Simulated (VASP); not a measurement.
Input for VASP

**POSCAR**
```
NbC
1
    0.0000000000     2.3309579289     2.3309579289
    2.2413057009     0.0000000000     2.3309579289
    2.2413057009     2.3309579289     0.0000000000
Nb C
1 1
Direct
  0.0000000000   0.0000000000   0.0000000000
  0.5000000000   0.5000000000   0.5000000000
```

**INCAR**
```
! general
SYSTEM   =  NbC
PREC     =  Accurate
ENCUT    =  600   ! plane-wave cut-off (eV)
LREAL    =  F
LASPH    =  T   ! aspherical one-centre terms

! electronic loop
EDIFF    =  1E-7   ! SCF stop (eV)
NELM     =  100   ! most electronic steps
ALGO     =  Normal   ! blocked Davidson
LMAXMIX  =  4   ! l cut-off of mixed one-centre charges

! smearing
ISMEAR   =  1   ! Methfessel-Paxton
SIGMA    =  0.1   ! width (eV)

! functional
GGA      =  PE   ! PBE

! ions
ISIF     =  2   ! forces and stress, cell fixed

! output
LWAVE    =  F
LCHARG   =  F
```

### KPOINTS
```
Automatic mesh
0
Gamma
14 14 14
0 0 0
```

POTCAR, in this order: Nb_sv C (PBE.64 set). Program: vasp_std.

Write an equivalent input for the unnamed code.

One equivalent input (not run):
Unnamed-code input:
```yaml
crystal:
  lattice:
    - [0.0000000, 2.3309579, 2.3309579]
    - [2.2413057, 0.0000000, 2.3309579]
    - [2.2413057, 2.3309579, 0.0000000]
  atoms:
    - { symbol: Nb, position: [0.0000000, 0.0000000, 0.0000000] }
    - { symbol: C, position: [0.5000000, 0.5000000, 0.5000000] }
kpoints:
  mp_grid: { grid: [14, 14, 14] }
hamiltonian:
  xc: pbe
  pseudopotentials: { kind: paw }
scf:
  occupations: { method: methfessel_paxton, width: 0.1 }
  max_iter: 100
output: { forces: true, stress: true, eigenvalues: true }
```
Limits of the translation: each code has its own PAW files, so the cut-off isn't converted (ENCUT is set for VASP's; basis.ecutwfc is left out, and the unnamed code then takes the one that its files recommend); the unnamed code stops its SCF on the density residual and VASP on the energy change (EDIFF).

The compound is NbC in the rock salt structure. This cell was strained or had an atom moved on purpose.
